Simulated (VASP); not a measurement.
# TlFeGe2 (C2/m) in VASP: notebook, part 2 of 2

VASP 6.6.1.

### Step 3. Single point, r2SCAN

POSCAR

```
TlFeGe2
1.0
    0.0000000000      5.1661290000      0.0000000000
    5.6333390000     -2.5830640000      0.0000000000
    3.1582460000      0.0000000000     -5.8987590000
Ge Tl Fe
4 2 2
Direct
    0.5357000000      0.0714000000      0.7101000000
    0.4643000000      0.9286000000      0.2899000000
    0.1783000000      0.3566000000      0.9093000000
    0.8217000000      0.6434000000      0.0907000000
    0.1752000000      0.3504000000      0.3686000000
    0.8248000000      0.6496000000      0.6314000000
    0.2493000000      0.0000000000      0.0000000000
    0.7507000000      0.0000000000      0.0000000000
```

INCAR.step1

```
PREC = Accurate
ENCUT = 520
ISMEAR = -1
SIGMA = 0.1
LREAL = False
LASPH = True
NELM = 60
NBANDS = 59
GGA = PE
ALGO = Normal
EDIFF = 1E-4
LWAVE = True
LCHARG = False
```

INCAR.step2

```
PREC = Accurate
ENCUT = 520
EDIFF = 1E-6
ISMEAR = -1
SIGMA = 0.1
LREAL = False
LASPH = True
NELM = 60
ALGO = Normal
ISIF = 2
LWAVE = False
LCHARG = False
METAGGA = R2SCAN
LMIXTAU = True
NBANDS = 59
ISTART = 1
```

KPOINTS

```
Automatic mesh
0
Gamma
  4 4 3
```

Potentials or basis: VASP PAW PBE potentials, release 64 (Ge_d, Tl_d, Fe).

The run is started by

```bash
> cat potpaw_PBE.64/Ge_d/POTCAR potpaw_PBE.64/Tl_d/POTCAR potpaw_PBE.64/Fe/POTCAR > POTCAR
> cp INCAR.step1 INCAR
> mpirun -np 1 vasp_std > vasp.out
> cp INCAR.step2 INCAR
> mpirun -np 1 vasp_std > vasp.out
```

OUTCAR:

```text
PREC = Accurate
   ENCUT = 520
   EDIFF = 1E-6
   ISMEAR = -1
   LREAL = False
   LASPH = True
   NELM = 60
   ISIF = 2
   METAGGA = R2SCAN
   ISTART = 1

 ion  position               nearest neighbor table
   1  0.536  0.071  0.710-   8 2.21   7 2.21   6 3.04   5 3.31   5 3.31
   2  0.464  0.929  0.290-   7 2.21   8 2.21   5 3.04   6 3.31   6 3.31
   3  0.178  0.357  0.909-   7 2.22   8 2.22   5 3.06   6 3.16   6 3.16
   4  0.822  0.643  0.091-   8 2.22   7 2.22   6 3.06   5 3.16   5 3.16
   5  0.175  0.350  0.369-   2 3.04   3 3.06   4 3.16   4 3.16   1 3.31   1 3.31   6 3.48   7 3.55
                             8 3.55   6 3.92   6 3.92
   6  0.825  0.650  0.631-   1 3.04   4 3.06   3 3.16   3 3.16   2 3.31   2 3.31   5 3.48   8 3.55
                             7 3.55   5 3.92   5 3.92
   7  0.249  0.000  0.000-   2 2.21   1 2.21   3 2.22   4 2.22   8 2.58   8 2.59   5 3.55   6 3.55

   8  0.751  0.000  0.000-   1 2.21   2 2.21   4 2.22   3 2.22   7 2.58   7 2.59   6 3.55   5 3.55

  LATTYP: Found a base centered monoclinic cell.
 ALAT       =    11.2666780000
 B/A-ratio  =     0.4585316985
 C/A-ratio  =     0.5938777590
 COS(beta)  =    -0.4720119689

  Lattice vectors:

[... 189 lines left out ...]

 k-point     1 :       0.0000    0.0000    0.0000
  band No.  band energies     occupation
      1     -19.8545      2.00000
      2     -19.8524      2.00000
      3     -19.8114      2.00000
      4     -19.8070      2.00000
      5     -19.8062      2.00000
      6     -19.8047      2.00000
[... 1043 lines left out ...]
     58       8.6184      0.00000
     59       9.1955      0.00000

------------------------ aborting loop because EDIFF is reached ----------------------------------------

  FORCE on cell =-STRESS in cart. coord.  units (eV):
  Direction    XX          YY          ZZ          XY          YZ          ZX
  --------------------------------------------------------------------------------------
  -------------------------------------------------------------------------------------
  Total        4.3608466      6.2919792      2.1831500      0.0000004      0.0000001      0.2821536
  in kB       40.6995502     58.7227081     20.3752230      0.0000037      0.0000012      2.6333250
  external PRESSURE =      39.9324937 kB  Pullay stress =       0.0000000 kB

 VOLUME and BASIS-vectors are now :
 -----------------------------------------------------------------------------
  energy-cutoff  :      520.00
  volume of cell :      171.67
      direct lattice vectors                 reciprocal lattice vectors
     0.000000000  5.166129000  0.000000000     0.088757290  0.193568531  0.047521412
     5.633339000 -2.583064000  0.000000000     0.177514614  0.000000000  0.095042842
     3.158246000  0.000000000 -5.898759000     0.000000000  0.000000000 -0.169527184

 POSITION                                       TOTAL-FORCE (eV/Angst)
 -----------------------------------------------------------------------------------
      2.64489      2.58306     -4.18871        -0.876958     -0.000000      1.049712
      6.14669      0.00000     -1.71005         0.876958      0.000000     -1.049712
      4.88064      0.00000     -5.36374         0.652264      0.000000      0.272472
      3.91094      2.58306     -0.53502        -0.652264     -0.000000     -0.272472
      3.13805      0.00000     -2.17428        -0.201596     -0.000000     -0.097213
      5.65353      2.58306     -3.72448         0.201596      0.000000      0.097213
      0.00000      1.28792      0.00000         0.000000     -0.322674      0.000000
      0.00000      3.87821      0.00000        -0.000000      0.322674      0.000000
 -----------------------------------------------------------------------------------
    total drift:                                0.000000      0.000000     -0.000000

  FREE ENERGIE OF THE ION-ELECTRON SYSTEM (eV)
  ---------------------------------------------------
  free  energy   TOTEN  =      -185.2161144623 eV

  energy  without entropy=     -185.0403101148  energy(sigma->0) =     -185.12821229
```

OUTCAR.step1:

```text
PREC = Accurate
   ENCUT = 520
   ISMEAR = -1
   LREAL = False
   LASPH = True
   NELM = 60
[... 1294 lines left out ...]
      5.65353      2.58306     -3.72448         0.203046      0.000000      0.151914
      0.00000      1.28792      0.00000         0.000000     -0.322016      0.000000
      0.00000      3.87821      0.00000         0.000000      0.322016     -0.000000
 -----------------------------------------------------------------------------------
    total drift:                                0.000000      0.000000     -0.000000

  FREE ENERGIE OF THE ION-ELECTRON SYSTEM (eV)
  ---------------------------------------------------
  free  energy   TOTEN  =       -35.1649917763 eV

  energy  without entropy=      -34.9709720338  energy(sigma->0) =      -35.06798191
```

OSZICAR.step1:

```text
N       E                     dE             d eps       ncg     rms          rms(c)
DAV:   1     0.122949673820E+04    0.12295E+04   -0.43669E+04  2492   0.380E+03
DAV:   2     0.199731263749E+03   -0.10298E+04   -0.98034E+03  2006   0.109E+03
DAV:   3    -0.169839983844E+02   -0.21672E+03   -0.20855E+03  2020   0.273E+02
DAV:   4    -0.371014431391E+02   -0.20117E+02   -0.19379E+02  2317   0.878E+01
DAV:   5    -0.378131619941E+02   -0.71172E+00   -0.70420E+00  2284   0.169E+01    0.150E+01
DAV:   6    -0.404098721966E+02   -0.25967E+01   -0.23080E+01  2889   0.401E+01    0.209E+01
DAV:   7    -0.355519246311E+02    0.48579E+01   -0.13782E+01  2628   0.360E+01    0.869E+00
DAV:   8    -0.351726669192E+02    0.37926E+00   -0.20791E+00  2598   0.863E+00    0.229E+00
DAV:   9    -0.351658011953E+02    0.68657E-02   -0.20097E-01  2333   0.255E+00    0.809E-01
DAV:  10    -0.351651617944E+02    0.63940E-03   -0.10162E-02  2249   0.659E-01    0.273E-01
DAV:  11    -0.351650580943E+02    0.10370E-03   -0.21879E-03  2533   0.442E-01    0.128E-01
DAV:  12    -0.351649917763E+02    0.66318E-04   -0.55565E-04  2076   0.218E-01
   1 F= -.35164992E+02 E0= -.35067982E+02  d E =-.194020E+00
```

Wall time 6.9 min (1 thread of Intel Xeon Platinum 8488C (Sapphire Rapids), shared host); peak memory 0.42 GiB.

What came out:

- Free energy: -185.2161 eV
- Pressure: 4.0 GPa
- Largest force: 1.368 eV/Å
- Band gap on the k mesh: none (metal or under the smearing width)

Forces in eV/Å, atoms in the order of the input:
```
Ge  -0.877  0.000  1.050
Ge   0.877  0.000 -1.050
Ge   0.652  0.000  0.272
Ge  -0.652  0.000 -0.272
Tl  -0.202  0.000 -0.097
Tl   0.202  0.000  0.097
Fe   0.000 -0.323  0.000
Fe   0.000  0.323  0.000
```

Caveat: the PAW data sets were made with another functional, which shifts forces and pressure a little. Spin polarisation is off, so any magnetic state and its effect on volume and gap are missing.

### Step 4. Single point, r2SCAN

POSCAR is that of step 3.

INCAR.step1

```
SYSTEM = TlFeGe2
ALGO = Normal
EDIFF = 1E-4
ENCUT = 520
GGA = PE
ISMEAR = -1
LASPH = .TRUE.
LCHARG = .FALSE.
LREAL = .FALSE.
LWAVE = .TRUE.
NBANDS = 59
NELM = 100
PREC = Accurate
SIGMA = 0.1
```

INCAR.step2

```
SYSTEM = TlFeGe2
ALGO = Normal
EDIFF = 1E-6
ENCUT = 520
ISIF = 2
ISMEAR = -1
ISTART = 1
LASPH = .TRUE.
LCHARG = .FALSE.
LMIXTAU = .TRUE.
LREAL = .FALSE.
LWAVE = .FALSE.
METAGGA = R2SCAN
NBANDS = 59
NELM = 100
PREC = Accurate
SIGMA = 0.1
```

KPOINTS

```
k-points
0
G
  4 4 3
  0 0 0
```

The run is started by

```bash
> cat potpaw_PBE.64/Ge_d/POTCAR potpaw_PBE.64/Tl_d/POTCAR potpaw_PBE.64/Fe/POTCAR > POTCAR
> cp INCAR.step1 INCAR
> mpirun -np 1 vasp_std > vasp.out
> cp INCAR.step2 INCAR
> mpirun -np 1 vasp_std > vasp.out
```

Run time: 7 min. Hardware: 1 thread of Intel Xeon Platinum 8488C (Sapphire Rapids), shared host; peak memory 0.42 GiB.

It converged, with:

```
Free energy            : -185.2161 eV
Pressure               : 4.0 GPa
Largest force          : 1.368 eV/Å
Band gap on the k mesh : none (metal or under the smearing width)
```

Forces on the atoms (eV/Å):
```
Ge  -0.877  0.000  1.050
Ge   0.877  0.000 -1.050
Ge   0.652  0.000  0.272
Ge  -0.652  0.000 -0.272
Tl  -0.202  0.000 -0.097
Tl   0.202  0.000  0.097
Fe   0.000 -0.323  0.000
Fe   0.000  0.323  0.000
```

Stress tensor (GPa, compression positive):
```
4.07 0.00 0.26
0.00 5.87 0.00
0.26 0.00 2.04
```

Levels at points of the mesh, in eV from the Fermi level:
```
           k point  band 46  band 47  band 48  band 49  band 50  band 51  band 52  band 53
(0.00, 0.00, 0.00)    -0.86    -0.69    -0.54    -0.33     0.18     0.47     0.58     0.89
(0.50, 0.00, 0.00)    -0.97    -0.95    -0.77    -0.62    -0.03     0.45     1.47     2.51
(0.00, 0.50, 0.00)    -0.43    -0.29     0.32     0.51     0.99     1.00     1.05     1.22
```

Caveat: the PAW data sets were made with another functional, which shifts forces and pressure a little.
